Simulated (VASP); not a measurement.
All values below come from PBE GGA, VASP's PBE PAW potentials (set 64) (plane waves; VASP 6.6.1).

VASP ran on this input.

**INCAR**
```
! general
SYSTEM   =  K atom
PREC     =  Normal
ENCUT    =  520
LREAL    =  .FALSE.
LASPH    =  .TRUE.
ISYM     =  0

! electronic loop
EDIFF    =  1E-6
NELM     =  200
ALGO     =  All

! smearing
ISMEAR   =  0
SIGMA    =  0.01

! functional
GGA      =  PE

! spin
ISPIN    =  2
MAGMOM   =  1
NUPDOWN  =  1

! output
LWAVE    =  .FALSE.
LCHARG   =  .FALSE.
LORBIT   =  10
```

POSCAR:
```
K atom
1.0
 12.0000000000   0.0000000000   0.0000000000
  0.0000000000  12.5000000000   0.0000000000
  0.0000000000   0.0000000000  13.0000000000
K
1
Direct
  0.0000000000   0.0000000000   0.0000000000
```

**KPOINTS**
```
Automatic mesh
0
Gamma
1 1 1
0 0 0
```

POTCAR, in this order: K_sv (PBE.64 set). Program: vasp_gam. Read from the step before: WAVECAR.

The run wrote:

**OSZICAR**
```
       N       E                     dE             d eps       ncg     rms           ort
SDA:   1    -0.189245254255E+00   -0.18925E+00    0.00000E+00     9   0.106E-07   0.000E+00
SDA:   2    -0.189245258530E+00   -0.42745E-08   -0.42993E-08     9   0.546E-08  -0.303E-08
   1 F= -.18924526E+00 E0= -.18924526E+00  d E =-.225895E-33  mag=     1.0000
```

**OUTCAR**
```
------------------------ aborting loop because EDIFF is reached ----------------------------------------
  FORCE on cell =-STRESS in cart. coord.  units (eV):
  Direction    XX          YY          ZZ          XY          YZ          ZX
  --------------------------------------------------------------------------------------
  Total       -0.0608692     -0.0446643     -0.0331896     -0.0000000      0.0000000     -0.0000001
  in kB       -0.0500119     -0.0366975     -0.0272696     -0.0000000      0.0000000     -0.0000001
  external PRESSURE =      -0.0379930 kB  Pullay stress =       0.0000000 kB
  volume of cell :     1950.00
      direct lattice vectors                 reciprocal lattice vectors
    12.000000000  0.000000000  0.000000000     0.083333333  0.000000000  0.000000000
     0.000000000 12.500000000  0.000000000     0.000000000  0.080000000  0.000000000
     0.000000000  0.000000000 13.000000000     0.000000000  0.000000000  0.076923077
 POSITION                                       TOTAL-FORCE (eV/Angst)
 -----------------------------------------------------------------------------------
      0.00000      0.00000      0.00000        -0.000000      0.000000      0.000000
 -----------------------------------------------------------------------------------
    total drift:                               -0.000000      0.000000      0.000000
  FREE ENERGIE OF THE ION-ELECTRON SYSTEM (eV)
  ---------------------------------------------------
  free  energy   TOTEN  =        -0.1892452585 eV

  energy  without entropy=       -0.1892452585  energy(sigma->0) =       -0.18924526

 total charge

# of ion       s       p       d       tot
------------------------------------------
    1        1.989   5.537   0.000   7.526

 magnetization (x)

# of ion       s       p       d       tot
------------------------------------------
    1        0.045  -0.009   0.000   0.036
```
(Selected blocks of OUTCAR.)

The atom is in its ground state, with one unpaired 4s electron.

The cell is a free atom in a box.
